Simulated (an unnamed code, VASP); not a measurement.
# HfO2: VASP beside the unnamed code

One calculation is typed for both programs; each brings its own data sets. How far apart do they land? The cell is taken from a series of runs on this material, whose earlier steps may have relaxed, scaled, displaced or heated it; both programs get it as it stands.

Method: plane waves, with VASP 6.6.1 beside it; PBEsol, in the unnamed code.

## 1. Starting point

The cell holds 3 atoms: 1 Hf and 2 O. Cell: a = 3.219 Å, b = 3.219 Å, c = 28.700 Å, α = 90.0°, β = 90.0°, γ = 120.0°. It derives from HfO2. Vacuum lies along c.

## 2. VASP: zone-centre phonons, PBEsol

Second derivatives magnify differences that forces hide, and they need a tight electronic threshold.

Lines of VASP's logs that name or quote its potential files are left out.

INCAR

```
SYSTEM = HfO2
PREC = Accurate
ENCUT = 600
EDIFF = 1E-08
NELM = 120
ISMEAR = 0
SIGMA = 0.01
LREAL = .FALSE.
ALGO = Normal
GGA = PS
NBANDS = 17
LASPH = .TRUE.
LORBIT = 11
LWAVE = .FALSE.
LCHARG = .FALSE.
ISIF = 2
IBRION = 8
LEPSILON = .TRUE.
GGA_COMPAT = .FALSE.
EFERMI = MIDGAP
NELMDL = -8
```

POSCAR

```
HfO2
1.0
    3.2188623169      0.0000000000      0.0000000000
   -1.6094311584      2.7876165378      0.0000000000
    0.0000000000      0.0000000000     28.7000000000
Hf O
1 2
Direct
    0.2222222222      0.4444444444      0.3484320558
    0.8888888889      0.7777777778      0.3820603835
    0.5555555556      0.1111111111      0.3148037280
```

KPOINTS

```
Automatic mesh
0
Gamma
9 9 1
0 0 0
```

PAW data sets: Hf_pv and O (PBE family, release 64).

The run is started by

```console
> export OMP_NUM_THREADS=3
> mpirun -np 1 vasp_std
```

Numbers of over 12 decimals in the logs are rounded to 6 here.

Output:

```text
[banner, memory and clock lines left out]
running    1 mpi-ranks, on    1 nodes
 distrk:  each k-point on    1 cores,    1 groups
 distr:  one band on    1 cores,    1 groups
 Offloading initialized ...    1 GPUs detected
 POSCAR found type information on POSCAR HfO
 POSCAR found :  2 types and       3 ions
|                                                                             |
|               ----> ADVICE to this user running VASP <----                  |
|                                                                             |
|     You enforced a specific xc type in the INCAR file but a different       |
|     [... a line on the potential file left out ...]
|     I HOPE YOU KNOW WHAT YOU ARE DOING!                                     |
|                                                                             |

 LDA part: xc-table for (Slater+PW92), standard interpolation
 POSCAR, INCAR and KPOINTS ok, starting setup
 FFT: planning ... GRIDC
 FFT: planning ... GRID_SOFT
 FFT: planning ... GRID
 WAVECAR not read
 entering main loop
       N       E                     dE             d eps       ncg     rms          rms(c)
DAV:   1     0.154060568237E+03    0.15406E+03   -0.10711E+04   504   0.106E+03
DAV:   2    -0.135062086371E+02   -0.16757E+03   -0.15985E+03   564   0.228E+02
DAV:   3    -0.355784314055E+02   -0.22072E+02   -0.22001E+02   478   0.864E+01
DAV:   4    -0.360089233791E+02   -0.43049E+00   -0.42933E+00   624   0.133E+01
DAV:   5    -0.360137604719E+02   -0.48371E-02   -0.48345E-02   534   0.139E+00
DAV:   6    -0.360138845690E+02   -0.12410E-03   -0.12408E-03   607   0.220E-01
DAV:   7    -0.360138888456E+02   -0.42767E-05   -0.42766E-05   568   0.379E-02
DAV:   8    -0.360138890154E+02   -0.16977E-06   -0.16977E-06   615   0.754E-03    0.594E+01
DAV:   9    -0.312564248509E+02    0.47575E+01   -0.26541E+01   459   0.329E+01    0.495E+01
DAV:  10    -0.311251089743E+02    0.13132E+00   -0.25995E+00   537   0.122E+01    0.143E+01
DAV:  11    -0.310228801507E+02    0.10223E+00   -0.62352E-01   600   0.471E+00    0.166E+00
DAV:  12    -0.310168229831E+02    0.60572E-02   -0.26731E-02   566   0.130E+00    0.169E+00
DAV:  13    -0.310161118100E+02    0.71117E-03   -0.32356E-03   614   0.392E-01    0.572E-01
DAV:  14    -0.310164630830E+02   -0.35127E-03   -0.78475E-04   485   0.200E-01    0.474E-01
[...]
DAV:  23    -0.310177028856E+02   -0.17653E-04   -0.61539E-07   509   0.229E-03    0.463E-04
DAV:  24    -0.310177059396E+02   -0.30540E-05   -0.88885E-08   571   0.111E-03    0.172E-03
DAV:  25    -0.310177079980E+02   -0.20584E-05   -0.85142E-09   475   0.500E-04    0.152E-04
DAV:  26    -0.310177087491E+02   -0.75106E-06   -0.29662E-09   401   0.230E-04    0.815E-05
DAV:  27    -0.310177090051E+02   -0.25606E-06   -0.11049E-09   420   0.131E-04    0.701E-05
DAV:  28    -0.310177090566E+02   -0.51443E-07   -0.24491E-10   423   0.694E-05    0.107E-04
DAV:  29    -0.310177090736E+02   -0.17004E-07   -0.11236E-10   389   0.507E-05    0.300E-06
DAV:  30    -0.310177090779E+02   -0.43765E-08   -0.13725E-11   436   0.238E-05
   1 F= -.31017709E+02 E0= -.31017709E+02  d E =0.000000E+00
 Linear response reoptimize wavefunctions to high precision
DAV:   1    -0.310177090811E+02   -0.31541E-08   -0.32720E-12   376   0.172E-05
DAV:   2    -0.310177090811E+02    0.00000E+00   -0.18862E-12   427   0.373E-06
 Linear response G [H, r] |phi>, progress :
  Direction:   1
       N       E                     dE             d eps       ncg     rms
RMM:   1    -0.946310931196E+02   -0.94631E+02    0.74323E+02   602   0.192E+02
RMM:   2    -0.883726564713E+02    0.62584E+01   -0.26937E+01   710   0.338E+01
RMM:   3    -0.885111978102E+02   -0.13854E+00   -0.11803E+00   806   0.518E+00
RMM:   4    -0.885241633349E+02   -0.12966E-01   -0.88785E-02   882   0.139E+00
RMM:   5    -0.885242184284E+02   -0.55093E-04   -0.68502E-03   839   0.306E-01
RMM:   6    -0.885242709053E+02   -0.52477E-04   -0.53434E-04   880   0.859E-02
RMM:   7    -0.885242757848E+02   -0.48795E-05   -0.37484E-05   852   0.218E-02
[...]
RMM:  19    -0.859784564675E-01   -0.52671E-06    0.26331E-06   752   0.540E-04    0.893E-05
RMM:  20    -0.859792187215E-01   -0.76225E-06    0.78671E-06   740   0.306E-04    0.464E-05
RMM:  21    -0.859793588825E-01   -0.14016E-06    0.76783E-06   622   0.165E-04    0.274E-05
RMM:  22    -0.859790835827E-01    0.27530E-06    0.54172E-06   551   0.937E-05    0.687E-06
 change of polarisation eV/A/(eV/A) component  3 :    -0.014    -0.002     0.162
 dielectric tensor                  component  3 :    -0.010    -0.001     1.114
 Linear response DOF=            4
 Linear response progress:
  Degree of freedom:   1/  4
       N       E                     dE             d eps       ncg     rms          rms(c)
RMM:   1    -0.221168539068E+00   -0.22117E+00    0.26494E+00  1048   0.100E+01
RMM:   2    -0.215192076792E+00    0.59765E-02   -0.30357E-02  1361   0.117E+00    0.978E-01
RMM:   3    -0.214394909912E+00    0.79717E-03   -0.10744E-03  1504   0.181E-01    0.547E-01
RMM:   4    -0.213671781672E+00    0.72313E-03   -0.20418E-04  1721   0.913E-02    0.215E-01
RMM:   5    -0.213346721433E+00    0.32506E-03   -0.23335E-05  1772   0.348E-02    0.187E-02
RMM:   6    -0.213370322583E+00   -0.23601E-04   -0.41307E-06  1718   0.126E-02    0.208E-02
[...]
Linear response progress:
  Degree of freedom:   2/  4
       N       E                     dE             d eps       ncg     rms          rms(c)
RMM:   1    -0.311376098179E+00   -0.31138E+00    0.21943E+00   531   0.964E+00
RMM:   2    -0.306253190738E+00    0.51229E-02   -0.35740E-02   662   0.131E+00    0.390E-01
RMM:   3    -0.304389830815E+00    0.18634E-02   -0.20328E-03   746   0.236E-01    0.227E-01
RMM:   4    -0.303342502692E+00    0.10473E-02   -0.74201E-04   816   0.157E-01    0.147E-01
RMM:   5    -0.302790511956E+00    0.55199E-03   -0.60264E-04   853   0.113E-01    0.372E-02
RMM:   6    -0.302795104660E+00   -0.45927E-05   -0.46964E-05   813   0.361E-02    0.220E-02
RMM:   7    -0.302822417518E+00   -0.27313E-04   -0.43419E-06   859   0.117E-02    0.153E-02
RMM:   8    -0.302849010271E+00   -0.26593E-04   -0.84075E-06   779   0.122E-02    0.481E-03
RMM:   9    -0.302840466441E+00    0.85438E-05   -0.78697E-06   815   0.109E-02    0.441E-03
RMM:  10    -0.302847010438E+00   -0.65440E-05   -0.46008E-06   811   0.658E-03    0.330E-03
RMM:  11    -0.302851683771E+00   -0.46733E-05   -0.30749E-06   790   0.477E-03    0.223E-03
RMM:  12    -0.302852820828E+00   -0.11371E-05   -0.12828E-06   797   0.226E-03    0.544E-04
RMM:  13    -0.302853545839E+00   -0.72501E-06   -0.59033E-07   817   0.133E-03    0.704E-04
RMM:  14    -0.302852663642E+00    0.88220E-06   -0.42096E-07   797   0.753E-04    0.334E-04
[...]
RMM:  27    -0.302853443502E+00    0.56814E-08   -0.42985E-07   775   0.923E-05    0.376E-07
RMM:  28    -0.302853448076E+00   -0.45743E-08   -0.61585E-07   687   0.919E-05    0.205E-07
RMM:  29    -0.302853442226E+00    0.58502E-08   -0.42198E-07   684   0.919E-05    0.143E-07
RMM:  30    -0.302853447710E+00   -0.54842E-08   -0.61239E-07   687   0.919E-05    0.115E-07
RMM:  31    -0.302853442051E+00    0.56591E-08   -0.41944E-07   691   0.920E-05    0.117E-07
RMM:  32    -0.302853447554E+00   -0.55024E-08   -0.60434E-07   693   0.919E-05    0.116E-07
RMM:  33    -0.302853442169E+00    0.53849E-08   -0.42976E-07   697   0.920E-05    0.162E-07
RMM:  34    -0.302853447581E+00   -0.54123E-08   -0.60935E-07   693   0.920E-05    0.992E-08
 first order change of Fermi-energy  -0.60773E-04
 force on displaced ion       1 direction 3 :  -0.000   0.000 -27.839
 Born effective charge ion    1 direction 3 :   0.000   0.000   1.010
 Linear response progress:
  Degree of freedom:   3/  4
       N       E                     dE             d eps       ncg     rms          rms(c)
RMM:   1    -0.364002523850E+00   -0.36400E+00    0.29703E-01  3240   0.387E+00
RMM:   2    -0.358328094502E+00    0.56744E-02   -0.10638E-02  2373   0.676E-01    0.908E-01
RMM:   3    -0.359531512418E+00   -0.12034E-02   -0.91309E-04  2269   0.189E-01    0.537E-01
RMM:   4    -0.361644395094E+00   -0.21129E-02   -0.75359E-04  2234   0.187E-01    0.383E-02
RMM:   5    -0.361416981403E+00    0.22741E-03   -0.43425E-05  2418   0.371E-02    0.326E-02
RMM:   6    -0.361331594674E+00    0.85387E-04   -0.31819E-06  2529   0.117E-02    0.270E-02
RMM:   7    -0.361310798273E+00    0.20796E-04    0.15817E-07  2360   0.419E-03    0.101E-02
RMM:   8    -0.361295381969E+00    0.15416E-04    0.42980E-08  2387   0.208E-03    0.113E-03
RMM:   9    -0.361299931218E+00   -0.45492E-05   -0.31733E-07  2706   0.756E-04    0.957E-04
RMM:  10    -0.361300118789E+00   -0.18757E-06    0.18648E-07  2660   0.277E-04    0.130E-04
RMM:  11    -0.361299468008E+00    0.65078E-06   -0.95164E-08  2655   0.160E-04    0.717E-05
RMM:  12    -0.361299520278E+00   -0.52270E-07    0.10385E-07  2743   0.106E-04    0.155E-05
RMM:  13    -0.361299504371E+00    0.15907E-07    0.11154E-07  2622   0.855E-05    0.453E-06
RMM:  14    -0.361299518727E+00   -0.14356E-07    0.34143E-08  2617   0.807E-05    0.488E-06
RMM:  15    -0.361299513464E+00    0.52627E-08    0.30410E-08  2487   0.796E-05    0.407E-06
 first order change of Fermi-energy  -0.30032E-05
 force on displaced ion       2 direction 1 :  -9.872  -0.002   0.003
 Born effective charge ion    2 direction 1 :  -3.038   0.000  -0.000
 Linear response progress:
  Degree of freedom:   4/  4
       N       E                     dE             d eps       ncg     rms          rms(c)
RMM:   1    -0.398226565187E+00   -0.39823E+00    0.27598E-01   925   0.372E+00
RMM:   2    -0.392934480007E+00    0.52921E-02   -0.88949E-03   660   0.615E-01    0.741E-01
RMM:   3    -0.393464232696E+00   -0.52975E-03   -0.14035E-03   708   0.213E-01    0.467E-01
RMM:   4    -0.394875048251E+00   -0.14108E-02   -0.13090E-03   682   0.214E-01    0.551E-02
RMM:   5    -0.394445320179E+00    0.42973E-03   -0.10038E-04   697   0.530E-02    0.281E-02
RMM:   6    -0.394106432488E+00    0.33889E-03   -0.12845E-05   681   0.260E-02    0.125E-02
RMM:   7    -0.394106824639E+00   -0.39215E-06   -0.22806E-06   710   0.740E-03    0.684E-03
RMM:   8    -0.394048944623E+00    0.57880E-04   -0.43100E-06   712   0.840E-03    0.377E-03
RMM:   9    -0.394048059328E+00    0.88530E-06   -0.96959E-08   722   0.179E-03    0.199E-03
RMM:  10    -0.394018352048E+00    0.29707E-04   -0.32511E-06   747   0.578E-03    0.113E-03
RMM:  11    -0.394018400326E+00   -0.48277E-07   -0.21838E-10   761   0.103E-03    0.639E-04
RMM:  12    -0.394009271802E+00    0.91285E-05   -0.20278E-07   761   0.148E-03    0.268E-04
RMM:  13    -0.394004154106E+00    0.51177E-05   -0.16630E-07   809   0.118E-03    0.247E-04
RMM:  14    -0.394004017212E+00    0.13689E-06    0.19152E-07   806   0.662E-04    0.198E-04
RMM:  15    -0.394002630416E+00    0.13868E-05    0.26644E-07   807   0.430E-04    0.153E-04
RMM:  16    -0.394002530299E+00    0.10012E-06   -0.11358E-07   785   0.275E-04    0.560E-05
RMM:  17    -0.394002336954E+00    0.19334E-06    0.76907E-08   795   0.217E-04    0.661E-05
RMM:  18    -0.394002125477E+00    0.21148E-06    0.14180E-07   787   0.180E-04    0.209E-05
RMM:  19    -0.394002052130E+00    0.73347E-07    0.20010E-07   793   0.162E-04    0.129E-05
RMM:  20    -0.394002036599E+00    0.15531E-07    0.15303E-07   771   0.133E-04    0.435E-06
RMM:  21    -0.394002012284E+00    0.24314E-07    0.86266E-08   759   0.136E-04    0.358E-06
RMM:  22    -0.394002014691E+00   -0.24065E-08    0.49065E-08   744   0.117E-04    0.203E-06
 first order change of Fermi-energy  -0.31370E+01
 force on displaced ion       2 direction 3 :   0.000   0.000 -15.794
 Born effective charge ion    2 direction 3 :  -0.000   0.000  -0.505
 Born effective charges drift removed
 Linear response finished
```

[end of part 1 of 3]

[Lines on the potential files, build, host, timing and source positions are cut from VASP's logs without a mark.]

[Logs are printed without paths, hosts, clocks, repeated set-up lines and the standing remarks that a program may print on its own settings, such as how far it seeks lower states.]

[Hosts, paths, dates, database ids (printed as entryN), source tags and the programs' standing remarks are cut or masked in the printed files.]

[VASP runs that did not converge can be left out without a line of their own.]
